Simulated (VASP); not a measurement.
# TcS2: single point with PBEsol

The system is TcS2.

```
Tc S
1.0
     3.14170   -1.92592    0.00000
     3.14170    1.92592    0.00000
    -0.00309    0.00000    4.43045
Tc S
1 2
Direct
  0.00000 0.00000 0.00000
  0.68790 0.68790 0.28890
  0.31210 0.31210 0.71110
```

The cell comes from a database or a generator and needn't be the stable form of this composition.

```json
{
  "Program": "VASP 6.6.1",
  "Task": "single point",
  "Functional": "PBEsol",
  "Potentials or basis": "VASP PAW PBE potentials, release 64 (Tc_pv, S)",
  "Cutoff": "520 eV",
  "k mesh": "6 × 6 × 4",
  "Occupations": "gaussian, width 0.05 eV",
  "Spin": "collinear spin, ferromagnetic start",
  "Starting moments": "[0.5, 0.0, 0.0] μB",
  "Further INCAR settings": "ALGO = Normal; EDIFF = 1e-07; NBANDS = 24"
}
```

```yaml
Pressure: -10.0 GPa
Largest_force: 1.382 eV/Å
Band_gap_on_the_k_mesh: none (metal or under the smearing width)
Net_moment: 1.88 μB per cell
Site_moments: Tc +1.75; S -0.01 μB
Valence_electrons_inside_the_program's_atomic_spheres: Tc 11.66; S 3.60
```

Forces on the atoms (eV/Å):
```
Tc   0.000  0.000  0.000
S   -0.769  0.000 -1.149
S    0.769  0.000  1.149
```

Stress tensor (GPa, compression positive):
```
-13.80   0.00  -6.96
  0.00 -19.78   0.00
 -6.96   0.00   3.44
```

Levels at points of the mesh, in eV from the Fermi level:
Spin up:
| k point | band 9 | band 10 | band 11 | band 12 | band 13 | band 14 | band 15 | band 16 | band 17 | band 18 |
| --- | --- | --- | --- | --- | --- | --- | --- | --- | --- | --- |
| (0.00, 0.00, 0.00) | -1.68 | -1.57 | -0.96 | -0.33 | -0.28 | 0.71 | 1.16 | 2.19 | 4.02 | 5.99 |
| (0.50, 0.00, 0.00) | -3.42 | -3.17 | -2.31 | -1.18 | -1.09 | -0.74 | 2.00 | 3.76 | 7.38 | 7.52 |
| (0.50, 0.50, 0.00) | -3.42 | -3.14 | -2.05 | -1.75 | -1.12 | -0.71 | 2.67 | 3.34 | 6.56 | 6.90 |
| (0.00, 0.00, 0.50) | -2.46 | -2.16 | -1.81 | -1.74 | -1.45 | -0.21 | 3.34 | 3.60 | 6.27 | 7.59 |
| (0.50, 0.00, 0.50) | -2.32 | -1.60 | -1.24 | -1.04 | -0.74 | -0.04 | 1.69 | 3.08 | 5.13 | 7.09 |
| (0.50, 0.50, 0.50) | -3.35 | -1.87 | -1.25 | -1.23 | -1.13 | -0.66 | 1.31 | 3.10 | 6.09 | 7.70 |
Spin down:
```tsv
k point	band 8	band 9	band 10	band 11	band 12	band 13	band 14	band 15	band 16	band 17
(0.00, 0.00, 0.00)	-4.41	-0.91	-0.45	-0.35	-0.29	0.74	0.83	1.80	2.65	4.19
(0.50, 0.00, 0.00)	-3.38	-3.37	-3.11	-2.20	-0.41	0.41	0.59	2.69	4.21	7.75
(0.50, 0.50, 0.00)	-3.48	-2.93	-2.44	-1.95	-0.93	0.34	0.50	3.23	3.80	6.79
(0.00, 0.00, 0.50)	-2.95	-2.45	-2.14	-1.42	-0.71	-0.40	0.67	3.89	4.04	6.57
(0.50, 0.00, 0.50)	-4.41	-1.80	-1.52	-0.09	0.03	0.35	0.64	2.30	3.56	5.27
(0.50, 0.50, 0.50)	-4.35	-2.99	-1.78	-1.15	0.03	0.29	0.66	2.00	3.72	6.23
```

It took 95 s on 1 thread of Intel(R) Xeon(R) 6975P-C (Granite Rapids), on a shared host, peak memory 0.24 GiB.

Caveat: the PAW data sets were made with another functional, which shifts forces and pressure a little.
